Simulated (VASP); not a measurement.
Computed with LDA (Ceperley-Alder, Perdew-Zunger), VASP's LDA PAW potentials (set 64) (plane waves; VASP 6.6.1).

A VASP calculation is set up with these files.

### POSCAR
```
PtS2
1.0
  3.5618584793   0.0000000000   0.0000000000
 -1.7809292397   3.0846599995   0.0000000000
  0.0000000000   0.0000000000   4.5337825226
Pt S
1 2
Cartesian
  0.0000000000   0.0000000000   0.0000000000
 -0.0000017810   2.0564410279   1.0427699802
  1.7809310206   1.0282189716   3.4910125424
```

### INCAR
```
SYSTEM = PtS2
PREC = Normal
ENCUT = 400
EDIFF = 1E-5
NELM = 100
ALGO = Fast
LREAL = .FALSE.
LASPH = .TRUE.
ISMEAR = 0
SIGMA = 0.05
LMAXMIX = 6
LWAVE = .FALSE.
LCHARG = .FALSE.
NELMIN = 4
IBRION = 2
ISIF = 2
NSW = 20
EDIFFG = -0.03
```

File KPOINTS:
```
Automatic mesh
0
Gamma
10 10 7
0 0 0
```

POTCAR, in this order: Pt S (LDA.64 set). Program: vasp_std.

The run wrote:

File OUTCAR:
```
 ion  position               nearest neighbor table
   1  0.000  0.000  0.000-   2 2.31   3 2.31   3 2.31   2 2.31   3 2.31   2 2.31
   2  0.333  0.667  0.230-   1 2.31   1 2.31   1 2.31
   3  0.667  0.333  0.770-   1 2.31   1 2.31   1 2.31
  LATTYP: Found a hexagonal cell.
 ALAT       =     3.5618584793
 C/A-ratio  =     1.2728699214
 Subroutine PRICEL returns:
 Original cell was already a primitive cell.
 Subroutine GETGRP returns: Found 12 space group operations
The static configuration has the point symmetry D_3d.
The dynamic configuration has the point symmetry D_3d.
 Subroutine INISYM returns: Found 12 space group operations
 Subroutine IBZKPT returns following result:
 Found     80 irreducible k-points:

 Following reciprocal coordinates:
            Coordinates               Weight
  0.000000  0.000000  0.000000      1.000000
  0.100000 -0.000000  0.000000      6.000000
  0.200000 -0.000000  0.000000      6.000000
  0.300000 -0.000000  0.000000      6.000000
  0.400000 -0.000000  0.000000      6.000000
  0.500000 -0.000000  0.000000      3.000000
  0.100000  0.100000  0.000000      6.000000
  0.200000  0.100000  0.000000     12.000000
  0.300000  0.100000  0.000000     12.000000
  0.400000  0.100000  0.000000     12.000000
  0.200000  0.200000  0.000000      6.000000
  0.300000  0.200000  0.000000     12.000000
  0.400000  0.200000  0.000000      6.000000
  0.300000  0.300000  0.000000      6.000000
  0.000000  0.000000  0.142857      2.000000
  0.100000 -0.000000  0.142857      6.000000
  0.000000  0.100000  0.142857      6.000000
  0.200000 -0.000000  0.142857      6.000000
  0.000000  0.200000  0.142857      6.000000
  0.300000 -0.000000  0.142857      6.000000
  0.000000  0.300000  0.142857      6.000000
  0.400000 -0.000000  0.142857      6.000000
  0.000000  0.400000  0.142857      6.000000
  0.500000 -0.000000  0.142857      6.000000
  0.100000  0.100000  0.142857     12.000000
  0.200000  0.100000  0.142857     12.000000
 -0.100000  0.300000  0.142857     12.000000
  0.300000  0.100000  0.142857     12.000000
 -0.100000  0.400000  0.142857     12.000000
  0.400000  0.100000  0.142857     12.000000
 -0.100000  0.500000  0.142857     12.000000
  0.200000  0.200000  0.142857     12.000000
  0.300000  0.200000  0.142857     12.000000
 -0.200000  0.500000  0.142857     12.000000
  0.400000  0.200000  0.142857     12.000000
  0.300000  0.300000  0.142857     12.000000
  0.000000  0.000000  0.285714      2.000000
  0.100000 -0.000000  0.285714      6.000000
  0.000000  0.100000  0.285714      6.000000
  0.200000 -0.000000  0.285714      6.000000
   k-points           NKPTS =     80   k-points in BZ     NKDIM =     80   number of bands    NBANDS=     15
   number of dos      NEDOS =    301   number of ions     NIONS =      3
   total plane-waves  NPLWV =   7776
   dimension x,y,z NGX =    18 NGY =   18 NGZ =   24
   dimension x,y,z NGXF=    36 NGYF=   36 NGZF=   48
   ions per type =               1   2
   PREC   = normal    normal or accurate (medium, high low for compatibility)
   ISTART =      0    job   : 0-new  1-cont  2-samecut
   ICHARG =      2    charge: 1-file 2-atom 10-const
   ISPIN  =      1    spin polarized calculation?
   LNONCOLLINEAR =      F non collinear calculations
   LSORBIT =      F    spin-orbit coupling
   INIWAV =      1    electr: 0-lowe 1-rand  2-diag
   ENCUT  =  400.0 eV  29.40 Ry    5.42 a.u.   5.81  5.81  7.39*2*pi/ulx,y,z
   NELM   =    100;   NELMIN=  4; NELMDL= -5     # of ELM steps
   EDIFF  = 0.1E-04   stopping-criterion for ELM
   LREAL  =      F    real-space projection
...
```

### OSZICAR
```
       N       E                     dE             d eps       ncg     rms          rms(c)
DAV:   1     0.917136458777E+02    0.91714E+02   -0.91849E+03  2552   0.106E+03
DAV:   2    -0.156080488440E+02   -0.10732E+03   -0.10453E+03  3058   0.225E+02
DAV:   3    -0.193277761222E+02   -0.37197E+01   -0.37064E+01  3072   0.458E+01
DAV:   4    -0.193629252857E+02   -0.35149E-01   -0.35143E-01  3086   0.488E+00
DAV:   5    -0.193635373409E+02   -0.61206E-03   -0.61204E-03  3156   0.602E-01    0.229E+01
RMM:   6    -0.181215612822E+02    0.12420E+01   -0.60787E+00  2400   0.162E+01    0.129E+01
RMM:   7    -0.179545631104E+02    0.16700E+00   -0.59189E-01  2400   0.601E+00    0.664E+00
RMM:   8    -0.179241795653E+02    0.30384E-01   -0.66427E-02  2400   0.192E+00    0.707E-01
RMM:   9    -0.179241993560E+02   -0.19791E-04   -0.23386E-02  2417   0.961E-01    0.164E-01
RMM:  10    -0.179244204663E+02   -0.22111E-03   -0.34412E-03  2438   0.460E-01    0.965E-02
RMM:  11    -0.179245078149E+02   -0.87349E-04   -0.87792E-04  2499   0.208E-01    0.230E-02
RMM:  12    -0.179245173437E+02   -0.95288E-05   -0.12316E-04  2280   0.851E-02    0.171E-02
RMM:  13    -0.179245198372E+02   -0.24935E-05   -0.30783E-05  1759   0.434E-02
   1 F= -.17924520E+02 E0= -.17924520E+02  d E =-.179245E+02
       N       E                     dE             d eps       ncg     rms          rms(c)
DAV:   1    -0.181212189626E+02   -0.19670E+00   -0.21377E+01  2400   0.279E+01    0.268E+00
RMM:   2    -0.181750753044E+02   -0.53856E-01   -0.73866E-01  2400   0.652E+00    0.148E+00
RMM:   3    -0.181841912800E+02   -0.91160E-02   -0.10576E-01  2408   0.271E+00    0.905E-01
RMM:   4    -0.181851113260E+02   -0.92005E-03   -0.17958E-02  2440   0.110E+00    0.365E-01
RMM:   5    -0.181850789867E+02    0.32339E-04   -0.30852E-03  2423   0.489E-01    0.863E-02
RMM:   6    -0.181851452267E+02   -0.66240E-04   -0.84638E-04  2455   0.225E-01    0.826E-02
RMM:   7    -0.181851558545E+02   -0.10628E-04   -0.15676E-04  2298   0.102E-01    0.362E-02
RMM:   8    -0.181851566551E+02   -0.80061E-06   -0.54170E-05  1992   0.539E-02
   2 F= -.18185157E+02 E0= -.18185059E+02  d E =-.260637E+00
       N       E                     dE             d eps       ncg     rms          rms(c)
DAV:   1    -0.182011516595E+02   -0.15996E-01   -0.44847E+00  2505   0.127E+01    0.120E+00
RMM:   2    -0.182120047860E+02   -0.10853E-01   -0.15769E-01  2400   0.299E+00    0.606E-01
RMM:   3    -0.182137807551E+02   -0.17760E-02   -0.22370E-02  2404   0.126E+00    0.368E-01
RMM:   4    -0.182140197904E+02   -0.23904E-03   -0.42282E-03  2429   0.525E-01    0.205E-01
RMM:   5    -0.182139720524E+02    0.47738E-04   -0.79292E-04  2407   0.240E-01    0.304E-02
RMM:   6    -0.182139816346E+02   -0.95822E-05   -0.20247E-04  2329   0.111E-01    0.282E-02
RMM:   7    -0.182139859732E+02   -0.43386E-05   -0.45785E-05  1916   0.506E-02
   3 F= -.18213986E+02 E0= -.18213726E+02  d E =-.289466E+00
```

### OUTCAR
```
------------------------ aborting loop because EDIFF is reached ----------------------------------------
  FORCE on cell =-STRESS in cart. coord.  units (eV):
  Direction    XX          YY          ZZ          XY          YZ          ZX
  --------------------------------------------------------------------------------------
  Total        0.0120028      0.0120028     -0.0049069     -0.0000000      0.0000000      0.0000000
  in kB        0.3860544      0.3860544     -0.1578233     -0.0000000      0.0000000      0.0000000
  external PRESSURE =       0.2047618 kB  Pullay stress =       0.0000000 kB
  volume of cell :       49.81
      direct lattice vectors                 reciprocal lattice vectors
     3.561858479  0.000000000  0.000000000     0.280752311  0.162092419  0.000000000
    -1.780929240  3.084659999  0.000000000     0.000000000  0.324184837  0.000000000
     0.000000000  0.000000000  4.533782523     0.000000000  0.000000000  0.220566380
 POSITION                                       TOTAL-FORCE (eV/Angst)
 -----------------------------------------------------------------------------------
      0.00000      0.00000      0.00000         0.000000      0.000000     -0.000000
     -0.00000      2.05644      1.18652        -0.000000     -0.000000      0.004441
      1.78093      1.02822      3.34726         0.000000      0.000000     -0.004441
 -----------------------------------------------------------------------------------
    total drift:                                0.000000      0.000000      0.000000
  FREE ENERGIE OF THE ION-ELECTRON SYSTEM (eV)
  ---------------------------------------------------
  free  energy   TOTEN  =       -18.2139859732 eV

  energy  without entropy=      -18.2134658570  energy(sigma->0) =      -18.21372592

 reached required accuracy - stopping structural energy minimisation
```
(Selected blocks of OUTCAR.)

### CONTCAR
```
PtS2
   1.00000000000000
     3.5618584793000001    0.0000000000000000    0.0000000000000000
    -1.7809292397000001    3.0846599994999999    0.0000000000000000
     0.0000000000000000    0.0000000000000000    4.5337825226000001
  Pt              S
     1     2
Direct
     0.0000000000000000    0.0000000000000000    0.0000000000000000
     0.3333330000000032    0.6666669999999968    0.2617073550390079
     0.6666669999999968    0.3333330000000032    0.7382926449609922
```

OUTCAR:
```
 val. band max:        8.3265814273   @ k =   0.0000   0.1000   0.1429

 cond. band min:       8.3837466879   @ k =  -0.1000   0.3000   0.4286


 Fermi energy:         8.3532995848

 k-point     1 :       0.0000    0.0000    0.0000
  band No.  band energies     occupation
      1      -7.8246      2.00000
      2      -3.9984      2.00000
      3       0.4878      2.00000
      4       1.0428      2.00000
      5       1.0428      2.00000
      6       4.0217      2.00000
      7       4.0217      2.00000
      8       5.9125      2.00000
      9       6.7885      2.00000
     10       6.7886      2.00000
     11       8.6067      0.00000
     12       9.4970      0.00000
     13       9.4970      0.00000
     14      11.6543      0.00000
     15      13.4990      0.00000

 k-point     2 :       0.1000   -0.0000    0.0000
  band No.  band energies     occupation
      1      -7.6937      2.00000
      2      -4.1132      2.00000
      3       0.6314      2.00000
      4       1.1298      2.00000
      5       1.2098      2.00000
      6       3.8296      2.00000
      7       3.9243      2.00000
      8       5.5521      2.00000
      9       6.6176      2.00000
     10       6.7048      2.00000
     11       8.1126      2.00000
     12       9.5702      0.00000
     13       9.6281      0.00000
     14      12.3847      0.00000
     15      13.9933      0.00000

 k-point     3 :       0.2000   -0.0000    0.0000
  band No.  band energies     occupation
      1      -7.3184      2.00000
      2      -4.3970      2.00000
      3       1.0288      2.00000
      4       1.3641      2.00000
      5       1.6357      2.00000
      6       3.1636      2.00000
      7       3.7318      2.00000
      8       4.8771      2.00000
      9       6.3327      2.00000
     10       6.3765      2.00000
     11       7.2719      2.00000
     12       9.8310      0.00000
     13       9.8594      0.00000
     14      13.3490      0.00000
     15      14.6019      0.00000
...
```

Unless said otherwise, spin-orbit coupling is left out, though it shifts the bands of the heavy elements here.

The compound is PtS2 in the 1T layered structure. This run relaxes the ions in a fixed cell. Its result is metallic: band 11 is empty at Γ but filled at the next k-point, so the printed "val. band max" and "cond. band min" only part filled from empty states at the Fermi level and don't bound a gap. Real bulk PtS2 is a semiconductor, but its layers also lie clearly farther apart than in this cell. The stress nearly vanishes here, so the short c of 4.53 Å is close to LDA's own, and such close layers favour overlapping bands. Symmetry was kept, so distortions that lower it aren't found.
